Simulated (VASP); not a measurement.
All values below come from PBE GGA, VASP's PBE PAW potentials (set 64) (plane waves; VASP 6.6.1).

A VASP calculation is set up with these files.

### KPOINTS
```
Automatic mesh
0
Gamma
11 11 1
0 0 0
```

### INCAR
```
SYSTEM = Pt(111) slab
PREC = Normal
ENCUT = 400
EDIFF = 1E-6
NELM = 100
ALGO = Normal
LREAL = .FALSE.
LASPH = .TRUE.
ISMEAR = 1
SIGMA = 0.1
GGA = PE
LMAXMIX = 6
LWAVE = .FALSE.
LCHARG = .FALSE.
NELMIN = 4
LDIPOL = .TRUE.
IDIPOL = 3
DIPOL = 0.5 0.5 0.5
LVHAR = .TRUE.
LORBIT = 11
```

File POSCAR:
```
Pt(111) slab
2.8048970
  1.0000001457   0.0000000000   0.0000000000
 -0.4999998925   0.8660254182   0.0000000000
  0.0000000000   0.0000000000  11.1270073600
Pt
7
Cartesian
  0.0000000000   0.0000000000   3.1122449931
  0.5000006330   0.2886748507   3.9357844090
 -0.0000003797   0.5773505675   4.7493250627
  0.0000000000   0.0000000000   5.5635036800
  0.5000006330   0.2886748507   6.3776822973
 -0.0000003797   0.5773505675   7.1912229510
  0.0000000000   0.0000000000   8.0147623669
```

POTCAR, in this order: Pt (PBE.64 set). Program: vasp_std. Read from the step before: WAVECAR.

What VASP printed:

**OSZICAR**
```
       N       E                     dE             d eps       ncg     rms          rms(c)
DAV:   1    -0.414079848577E+02   -0.41408E+02   -0.26522E-02  1628   0.739E-01    0.981E-01
DAV:   2    -0.423027496050E+02   -0.89476E+00   -0.39943E+00  1852   0.100E+01    0.978E+00
DAV:   3    -0.414214668751E+02    0.88128E+00   -0.20955E+00  2004   0.819E+00    0.185E+00
DAV:   4    -0.414042897015E+02    0.17177E-01   -0.69142E-02  1536   0.145E+00    0.683E-01
DAV:   5    -0.414016062308E+02    0.26835E-02   -0.14157E-02  1654   0.570E-01    0.790E-02
DAV:   6    -0.414016642970E+02   -0.58066E-04   -0.92695E-04  1484   0.179E-01    0.924E-02
DAV:   7    -0.414016134369E+02    0.50860E-04   -0.19105E-04  1532   0.870E-02    0.424E-02
DAV:   8    -0.414016077268E+02    0.57101E-05   -0.40830E-05  1548   0.327E-02    0.338E-02
DAV:   9    -0.414016044620E+02    0.32648E-05   -0.47990E-06  1046   0.131E-02    0.211E-02
DAV:  10    -0.414016024343E+02    0.20277E-05   -0.13057E-05  1080   0.185E-02    0.262E-03
DAV:  11    -0.414016026716E+02   -0.23725E-06   -0.90386E-07   686   0.535E-03
   1 F= -.41401603E+02 E0= -.41399315E+02  d E =-.686302E-02
```

OUTCAR:
```
------------------------ aborting loop because EDIFF is reached ----------------------------------------
  FORCE on cell =-STRESS in cart. coord.  units (eV):
  Direction    XX          YY          ZZ          XY          YZ          ZX
  --------------------------------------------------------------------------------------
  Total       -3.9233997     -3.9233987     -0.6005214     -0.0000008      0.0000000     -0.0000000
  in kB      -29.5606039    -29.5605963     -4.5245905     -0.0000062      0.0000000     -0.0000000
  external PRESSURE =     -21.2152636 kB  Pullay stress =       0.0000000 kB
  volume of cell :      212.65
      direct lattice vectors                 reciprocal lattice vectors
     2.804897409  0.000000000  0.000000000     0.356519278  0.205836454  0.000000000
    -1.402448198  2.429112098  0.000000000     0.000000000  0.411673056  0.000000000
     0.000000000  0.000000000 31.210109563     0.000000000  0.000000000  0.032040900
 POSITION                                       TOTAL-FORCE (eV/Angst)
 -----------------------------------------------------------------------------------
      0.00000      0.00000      8.72953        -0.000000      0.000000      0.029547
      1.40245      0.80970     11.03947        -0.000000      0.000000      0.015862
     -0.00000      1.61941     13.32137        -0.000000      0.000000     -0.008422
      0.00000      0.00000     15.60505        -0.000000      0.000000      0.000000
      1.40245      0.80970     17.88874         0.000000     -0.000000      0.008422
     -0.00000      1.61941     20.17064         0.000000     -0.000000     -0.015862
      0.00000      0.00000     22.48058        -0.000000      0.000000     -0.029547
 -----------------------------------------------------------------------------------
    total drift:                                0.000000      0.000000      0.000000
  FREE ENERGIE OF THE ION-ELECTRON SYSTEM (eV)
  ---------------------------------------------------
  free  energy   TOTEN  =       -41.4016026716 eV

  energy  without entropy=      -41.3947396527  energy(sigma->0) =      -41.39931500

 total charge

# of ion       s       p       d       tot
------------------------------------------
    1        0.620   0.432   8.000   9.052
    2        0.613   0.559   8.012   9.184
    3        0.625   0.575   8.012   9.211
    4        0.623   0.574   8.022   9.219
    5        0.625   0.575   8.012   9.211
    6        0.613   0.559   8.012   9.184
    7        0.620   0.432   8.000   9.052
--------------------------------------------------
tot          4.339   3.706  56.070  64.116
```
(Selected blocks of OUTCAR.)

### OUTCAR
```
 val. band max:        2.6536894140   @ k =   0.4545   0.0909   0.0000

 cond. band min:       2.6641444956   @ k =   0.3636   0.0000   0.0000


 Fermi energy:         2.6580466386

 k-point     1 :       0.0000    0.0000    0.0000
  band No.  band energies     occupation
      1      -6.9832      2.00000
      2      -6.4061      2.00000
      3      -5.6124      2.00000
      4      -4.8554      2.00000
      5      -4.3897      2.00000
      6      -4.0895      2.00000
      7      -4.0732      2.00000
      8      -1.1681      2.00000
      9      -1.1310      2.00000
     10      -0.9196      2.00000
     11      -0.9196      2.00000
     12      -0.9088      2.00000
     13      -0.8433      2.00000
     14      -0.8433      2.00000
     15      -0.7541      2.00000
     16      -0.7541      2.00000
     17      -0.6929      2.00000
     18      -0.6419      2.00000
     19      -0.6419      2.00000
     20      -0.5708      2.00000
     21      -0.5708      2.00000
     22      -0.1903      2.00000
     23      -0.1903      2.00000
     24      -0.1897      2.00000
     25      -0.1897      2.00000
     26      -0.0974      2.00000
     27       1.0417      2.00000
     28       1.0787      2.00000
     29       1.0787      2.00000
     30       1.0964      2.00000
     31       1.0964      2.00000
     32       1.3081      2.00000
     33       1.3081      2.00000
     34       1.6499      2.00000
     35       1.6499      2.00000
     36       2.1098      2.00000
     37       2.1098      2.00000
     38       2.5097      2.05678
     39       2.5097      2.05678
     40       2.6857      0.55108
     41       2.6857      0.55106
     42       2.8105     -0.05311

 k-point     2 :       0.0909    0.0000    0.0000
  band No.  band energies     occupation
      1      -6.7020      2.00000
      2      -6.1318      2.00000
      3      -5.3430      2.00000
      4      -4.5825      2.00000
      5      -4.1263      2.00000
      6      -3.8222      2.00000
...
```

Unless said otherwise, spin-orbit coupling is left out, though it shifts the bands of the heavy elements here.

The cell is a thin slab with vacuum, built from Pt (fcc): (111) face. VASP warned that the highest band is occupied, so more bands are needed.
